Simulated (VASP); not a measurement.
Here is the system:

```yaml
crystal:
  lattice:
    - [1.65988, 0.95833, 7.07375]
    - [-1.65988, 0.95833, 7.07375]
    - [0.00000, -1.91667, 7.07375]
  atoms:
    - { symbol: Mo, position: [0.66679, 0.66679, 0.66679] }
    - { symbol: Se, position: [0.41217, 0.41217, 0.41217] }
    - { symbol: Se, position: [0.25471, 0.25471, 0.25471] }
```

These are PBE GGA, VASP's PBE PAW potentials (set 64) (plane waves; VASP) values and carry that method's errors. Settings: 400 eV cut-off, 7×7×7 Γ-centred mesh, Gaussian smearing of 0.050 eV, potentials Mo_sv Se.

Without a dispersion term in the relaxation, distances and binding between the weakly bound layers, chains or molecules are unreliable, and so is what depends on them.

**Question.** Estimate the energy per atom (σ→0).

**Answer.** 
```
Item                           Result
---------------------  --------------
energy per atom (σ→0)  -6.661 eV/atom
```

Only differences to runs with the same potentials and settings are physical.

The structure comes from a computed database's MoSe2 entry (R3m); how it stands against other phases isn't given here. It was relaxed first.
